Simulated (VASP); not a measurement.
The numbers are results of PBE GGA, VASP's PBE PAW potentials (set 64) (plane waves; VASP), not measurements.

VASP input:

File POSCAR:
```
EuO
1
    0.0000000000     2.6214000000     2.6214000000
    2.6214000000     0.0000000000     2.6214000000
    2.6214000000     2.6214000000     0.0000000000
Eu O
1 1
Direct
  0.0000000000   0.0000000000   0.0000000000
  0.5000000000   0.5000000000   0.5000000000
```

**INCAR**
```
SYSTEM=EuO
PREC=Accurate; ENCUT=520; LREAL=F
LASPH=T
EDIFF=1E-6; NELM=100; ALGO=Normal
IMIX=1; AMIX=0.2; BMIX=3.0
LMAXMIX=6
ISMEAR=0; SIGMA=0.05
GGA=PE
ISIF=2
LWAVE=F; LCHARG=F
```

**KPOINTS**
```
Automatic mesh
0
Gamma
8 8 8
0 0 0
```

POTCAR, in this order: Eu_2 O (PBE.64 set). Program: vasp_std.

The 4f electrons are frozen in the core of the lanthanide potential, so 4f levels, which can set the real gap, and their magnetism are missing.

### Question
Predict the energy per atom (σ→0), pressure, band gap (on the k-mesh).

### Answer

energy per atom (σ→0): -6.499 eV/atom
band gap (on the k-mesh): 2.93 eV
pressure: -12.06 GPa

OSZICAR:
```
...
DAV:  64    -0.129984229104E+02   -0.24866E-05   -0.26786E-07   522   0.501E-03    0.935E-03
DAV:  65    -0.129984250246E+02   -0.21142E-05   -0.17147E-07   499   0.352E-03    0.855E-03
DAV:  66    -0.129984268134E+02   -0.17888E-05   -0.10595E-07   361   0.309E-03    0.782E-03
DAV:  67    -0.129984283211E+02   -0.15077E-05   -0.10046E-07   358   0.350E-03    0.715E-03
DAV:  68    -0.129984295921E+02   -0.12710E-05   -0.11283E-07   391   0.411E-03    0.655E-03
DAV:  69    -0.129984306658E+02   -0.10737E-05   -0.11023E-07   379   0.447E-03    0.598E-03
DAV:  70    -0.129984315729E+02   -0.90709E-06   -0.11323E-07   355   0.474E-03
   1 F= -.12998432E+02 E0= -.12998432E+02  d E =-.848703E-16
```

The compound is EuO in the rock salt structure. The cell was not relaxed at this level. The run is one of a series of settings (AMIX = 0.2, BMIX = 3.0, IMIX = 1 against the base run), some of them coarse on purpose.
